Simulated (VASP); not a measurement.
Method: PBE GGA, VASP's PBE PAW potentials (set 64) (plane waves; VASP).

Input for VASP

**KPOINTS**
```
Automatic mesh
0
Gamma
6 6 6
0 0 0
```

File POSCAR:
```
TlBr
1.0
  3.9288720000   0.0000000000   0.0000000000
  0.0000000000   4.0329330000   0.0000000000
  0.0000000000   0.0000000000   4.0777190000
Tl Br
1 1
Cartesian
  0.0000000000   0.0000000000   0.0000000000
  1.9912780535   2.0164665000   2.0388595000
```

**INCAR**
```
# general
SYSTEM  = TlBr
PREC    = Accurate
ENCUT   = 400
LREAL   = F
LASPH   = T

# electronic loop
EDIFF   = 1E-6
NELM    = 100
ALGO    = Normal
LMAXMIX = 4

# smearing
ISMEAR  = 0
SIGMA   = 0.05

# functional
GGA     = PE

# ions
ISIF    = 2

# output
LWAVE   = F
LCHARG  = F
```

POTCAR, in this order: Tl_d Br (PBE.64 set). Program: vasp_std.

Output

File OSZICAR:
```
       N       E                     dE             d eps       ncg     rms          rms(c)
DAV:   1     0.821872839215E+02    0.82187E+02   -0.86525E+03  1936   0.993E+02
DAV:   2    -0.252989759414E+01   -0.84717E+02   -0.82367E+02  2248   0.217E+02
DAV:   3    -0.580515443463E+01   -0.32753E+01   -0.32701E+01  2008   0.385E+01
DAV:   4    -0.582189805890E+01   -0.16744E-01   -0.16742E-01  2134   0.345E+00
DAV:   5    -0.582205320841E+01   -0.15515E-03   -0.15515E-03  2044   0.319E-01    0.269E+00
DAV:   6    -0.556398411207E+01    0.25807E+00   -0.44961E-01  2056   0.367E+00    0.158E+00
DAV:   7    -0.553676697284E+01    0.27217E-01   -0.14836E-01  1864   0.186E+00    0.858E-01
DAV:   8    -0.553751848497E+01   -0.75151E-03   -0.17983E-02  1954   0.977E-01    0.136E-01
DAV:   9    -0.553731895570E+01    0.19953E-03   -0.14945E-03  2112   0.226E-01    0.766E-02
DAV:  10    -0.553746439574E+01   -0.14544E-03   -0.34556E-04  1840   0.106E-01    0.214E-02
DAV:  11    -0.553746094936E+01    0.34464E-05   -0.44487E-05  1978   0.483E-02    0.562E-03
DAV:  12    -0.553746166404E+01   -0.71468E-06   -0.36849E-06  1898   0.121E-02
   1 F= -.55374617E+01 E0= -.55374617E+01  d E =-.401706E-13
```

**OUTCAR**
```
------------------------ aborting loop because EDIFF is reached ----------------------------------------
  FORCE on cell =-STRESS in cart. coord.  units (eV):
  Direction    XX          YY          ZZ          XY          YZ          ZX
  --------------------------------------------------------------------------------------
  Total        0.4405830      0.1724015      0.0661877      0.0000000      0.0000000      0.0000000
  in kB       10.9252686      4.2750910      1.6412752      0.0000000      0.0000000      0.0000000
  external PRESSURE =       5.6138782 kB  Pullay stress =       0.0000000 kB
  volume of cell :       64.61
      direct lattice vectors                 reciprocal lattice vectors
     3.928872000  0.000000000  0.000000000     0.254525981  0.000000000  0.000000000
     0.000000000  4.032933000  0.000000000     0.000000000  0.247958496  0.000000000
     0.000000000  0.000000000  4.077719000     0.000000000  0.000000000  0.245235142
  FREE ENERGIE OF THE ION-ELECTRON SYSTEM (eV)
  ---------------------------------------------------
  free  energy   TOTEN  =        -5.5374616640 eV

  energy  without entropy=       -5.5374616640  energy(sigma->0) =       -5.53746166
```
(Selected blocks of OUTCAR.)

### OUTCAR
```
 val. band max:        2.1585297694   @ k =   0.0000   0.0000   0.5000

 cond. band min:       3.9207511247   @ k =   0.5000   0.0000   0.0000


 Fermi energy:         2.3925362780

 k-point     1 :       0.0000    0.0000    0.0000
  band No.  band energies     occupation
      1     -11.4677      2.00000
      2      -7.9566      2.00000
      3      -7.9225      2.00000
      4      -7.7746      2.00000
      5      -7.7737      2.00000
      6      -7.7726      2.00000
      7      -2.4777      2.00000
      8       0.8097      2.00000
      9       0.8905      2.00000
     10       1.0902      2.00000
     11       9.0829      0.00000
     12       9.1243      0.00000
     13       9.2117      0.00000
     14       9.2872      0.00000

 k-point     2 :       0.1667    0.0000    0.0000
  band No.  band energies     occupation
      1     -11.4098      2.00000
      2      -7.9240      2.00000
      3      -7.9145      2.00000
      4      -7.7910      2.00000
      5      -7.7904      2.00000
      6      -7.7711      2.00000
      7      -2.6383      2.00000
      8       0.9305      2.00000
      9       1.0070      2.00000
     10       1.1343      2.00000
     11       7.3784      0.00000
     12       8.7919      0.00000
     13       8.9050      0.00000
     14       9.2727      0.00000

 k-point     3 :       0.3333    0.0000    0.0000
  band No.  band energies     occupation
      1     -11.2882      2.00000
      2      -7.9152      2.00000
      3      -7.8446      2.00000
      4      -7.8235      2.00000
      5      -7.8234      2.00000
      6      -7.7680      2.00000
      7      -2.9866      2.00000
      8       1.1934      2.00000
      9       1.2596      2.00000
     10       1.5241      2.00000
     11       5.1344      0.00000
     12       8.1030      0.00000
     13       8.2570      0.00000
     14       9.7778      0.00000

 k-point     4 :       0.5000    0.0000    0.0000
  band No.  band energies     occupation
...
```

Unless said otherwise, spin-orbit coupling is left out, though it shifts the bands of the heavy elements here.

The compound is TlBr in the CsCl type structure. The cell was not relaxed at this level, atoms are displaced from their ideal sites.
